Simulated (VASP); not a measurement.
Output of a VASP run:

**OUTCAR**
```
 ion  position               nearest neighbor table
   1  0.250  0.250  0.250-   3 2.79   3 2.79   3 2.79   3 2.79   2 3.22   2 3.22   2 3.22   2 3.22
                             2 3.22   2 3.22
   2  0.750  0.750  0.750-   3 2.79   3 2.79   3 2.79   3 2.79   1 3.22   1 3.22   1 3.22   1 3.22
                             1 3.22   1 3.22
   3  0.000  0.000  0.000-   1 2.79   2 2.79   2 2.79   2 2.79   2 2.79   1 2.79   1 2.79   1 2.79
  LATTYP: Found a face centered cubic cell.
 ALAT       =     6.4489645814
 Subroutine PRICEL returns:
 Original cell was already a primitive cell.
 Subroutine GETGRP returns: Found 48 space group operations
The static configuration has the point symmetry O_h .
The dynamic configuration has the point symmetry O_h .
 Subroutine INISYM returns: Found 48 space group operations
 Subroutine IBZKPT returns following result:
 Found     16 irreducible k-points:

 Following reciprocal coordinates:
            Coordinates               Weight
  0.000000  0.000000  0.000000      1.000000
  0.166667  0.000000  0.000000      8.000000
  0.333333  0.000000  0.000000      8.000000
  0.500000  0.000000  0.000000      4.000000
  0.166667  0.166667  0.000000      6.000000
  0.333333  0.166667  0.000000     24.000000
  0.500000  0.166667  0.000000     24.000000
 -0.333333  0.166667  0.000000     24.000000
 -0.166667  0.166667  0.000000     12.000000
  0.333333  0.333333  0.000000      6.000000
  0.500000  0.333333  0.000000     24.000000
 -0.333333  0.333333  0.000000     12.000000
  0.500000  0.500000  0.000000      3.000000
  0.500000  0.333333  0.166667     24.000000
 -0.333333  0.333333  0.166667     24.000000
 -0.333333  0.500000  0.166667     12.000000
   k-points           NKPTS =     16   k-points in BZ     NKDIM =     16   number of bands    NBANDS=      8
   number of dos      NEDOS =    301   number of ions     NIONS =      3
   total plane-waves  NPLWV =  46656
   dimension x,y,z NGX =    36 NGY =   36 NGZ =   36
   dimension x,y,z NGXF=    72 NGYF=   72 NGZF=   72
   ions per type =               2   1
   PREC   = accura    normal or accurate (medium, high low for compatibility)
   ISTART =      0    job   : 0-new  1-cont  2-samecut
   ICHARG =      2    charge: 1-file 2-atom 10-const
   ISPIN  =      1    spin polarized calculation?
   LNONCOLLINEAR =      F non collinear calculations
   LSORBIT =      F    spin-orbit coupling
   INIWAV =      1    electr: 0-lowe 1-rand  2-diag
   ENCUT  =  520.0 eV  38.22 Ry    6.18 a.u.   8.48  8.48  8.48*2*pi/ulx,y,z
   NELM   =    100;   NELMIN=  2; NELMDL= -5     # of ELM steps
   EDIFF  = 0.1E-06   stopping-criterion for ELM
   LREAL  =      F    real-space projection
   NLSPLINE    = F    spline interpolate recip. space projectors
   LMAXMIX     =    2 max onsite mixed and CHGCAR
   VOSKOWN=      0    Vosko Wilk Nusair interpolation
   EDIFFG = 0.1E-05   stopping-criterion for IOM
   NSW    =      0    number of steps for IOM
   NBLOCK =      1;   KBLOCK =      1    inner block; outer block
   IBRION =     -1    ionic relax: 0-MD 1-quasi-New 2-CG
   NFREE  =      0    steps in history (QN), initial steepest desc. (CG)
   ISIF   =      2    stress and relaxation
   ISYM   =      2    0-nonsym 1-usesym 2-fastsym
   TEIN   =    0.0    initial temperature
   TEBEG  =    0.0;   TEEND  =   0.0 temperature during run
   SMASS  =  -3.00    Nose mass-parameter (am)
   PSTRESS=    0.0 pullay stress
   NELECT =       8.0000    total number of electrons
   EFERMI =   0.00;   METHOD = LEGACY
   ISMEAR =     0;   SIGMA  =   0.05  broadening in eV -4-tet -1-fermi 0-gaus
   IALGO  =     38    algorithm
   LDIAG  =      T    sub-space diagonalisation (order eigenvalues)
   IMIX   =      4    mixing-type and parameters
     AMIX     =   0.40;   BMIX     =  1.00
     AMIX_MAG =   1.60;   BMIX_MAG =  1.00
     AMIN     =   0.10
   GGA     = AM    functional components
   VOSKOWN =     0    Vosko Wilk Nusair interpolation
   LHFCALC =     F    Hartree Fock is set to
   LHFONE  =     F    Hartree Fock one center treatment
   AEXX    =    0.0000 exact exchange contribution
...
```

### OSZICAR
```
       N       E                     dE             d eps       ncg     rms          rms(c)
DAV:   1     0.449414606893E+01    0.44941E+01   -0.27722E+03   256   0.729E+02
DAV:   2    -0.932556898066E+01   -0.13820E+02   -0.12768E+02   352   0.633E+01
DAV:   3    -0.971313230898E+01   -0.38756E+00   -0.38750E+00   352   0.113E+01
DAV:   4    -0.971517298564E+01   -0.20407E-02   -0.20407E-02   400   0.762E-01
DAV:   5    -0.971517482778E+01   -0.18421E-05   -0.18421E-05   344   0.269E-02    0.349E+00
DAV:   6    -0.925003193106E+01    0.46514E+00   -0.11351E+00   272   0.435E+00    0.195E+00
DAV:   7    -0.917899424200E+01    0.71038E-01   -0.36256E-01   336   0.270E+00    0.859E-01
DAV:   8    -0.917719374465E+01    0.18005E-02   -0.14087E-02   288   0.835E-01    0.220E-01
DAV:   9    -0.917720372578E+01   -0.99811E-05   -0.24445E-04   368   0.115E-01    0.147E-01
DAV:  10    -0.917736521378E+01   -0.16149E-03   -0.38083E-04   264   0.115E-01    0.686E-02
DAV:  11    -0.917736164577E+01    0.35680E-05   -0.54940E-06   336   0.152E-02    0.487E-02
DAV:  12    -0.917736215658E+01   -0.51081E-06   -0.27869E-05   272   0.264E-02    0.613E-03
DAV:  13    -0.917736214106E+01    0.15527E-07   -0.60239E-07   320   0.573E-03
   1 F= -.91773621E+01 E0= -.91773474E+01  d E =-.293833E-04
```

File OUTCAR:
```
------------------------ aborting loop because EDIFF is reached ----------------------------------------
  FORCE on cell =-STRESS in cart. coord.  units (eV):
  Direction    XX          YY          ZZ          XY          YZ          ZX
  --------------------------------------------------------------------------------------
  Total       -1.2125934     -1.2125934     -1.2125934     -0.0000000      0.0000000     -0.0000000
  in kB      -28.9744893    -28.9744893    -28.9744893     -0.0000000      0.0000000     -0.0000000
  external PRESSURE =     -28.9744893 kB  Pullay stress =       0.0000000 kB
  volume of cell :       67.05
      direct lattice vectors                 reciprocal lattice vectors
     0.000000000  3.224482291  3.224482291    -0.155063652  0.155063652  0.155063652
     3.224482291  0.000000000  3.224482291     0.155063652 -0.155063652  0.155063652
     3.224482291  3.224482291  0.000000000     0.155063652  0.155063652 -0.155063652
  FREE ENERGIE OF THE ION-ELECTRON SYSTEM (eV)
  ---------------------------------------------------
  free  energy   TOTEN  =        -9.1773621411 eV

  energy  without entropy=       -9.1773327578  energy(sigma->0) =       -9.17734745
```
(Selected blocks of OUTCAR.)

**POSCAR**
```
Mg2Si
1
    0.0000000000     3.2244822907     3.2244822907
    3.2244822907     0.0000000000     3.2244822907
    3.2244822907     3.2244822907     0.0000000000
Mg Si
2 1
Direct
  0.2500000000   0.2500000000   0.2500000000
  0.7500000000   0.7500000000   0.7500000000
  0.0000000000   0.0000000000   0.0000000000
```

### Question
Write an INCAR and KPOINTS that could have produced this output.

### Answer
Several could match; the one computed here: the input of the run itself, AM05 GGA, plane waves, VASP's PBE PAW potentials (set 64).

INCAR:
```
# general
SYSTEM=Mg2Si
PREC  =Accurate
ENCUT =520
LREAL =.FALSE.
LASPH =.TRUE.   # aspherical one-centre terms

# electronic loop
EDIFF =1E-7
NELM  =100   # most electronic steps
ALGO  =Normal

# smearing
ISMEAR=0   # Gaussian
SIGMA =0.05

# functional
GGA   =AM

# ions
ISIF  =2   # forces and stress, cell fixed

# output
LWAVE =.FALSE.
LCHARG=.FALSE.
```

KPOINTS:
```
K-points
0
gamma
6 6 6
```

POTCAR, in this order: Mg Si (PBE.64 set). Program: vasp_std.

The compound is Mg2Si in the antifluorite structure. This cell is one point of a volume scan, at 1.06 of the reference volume.
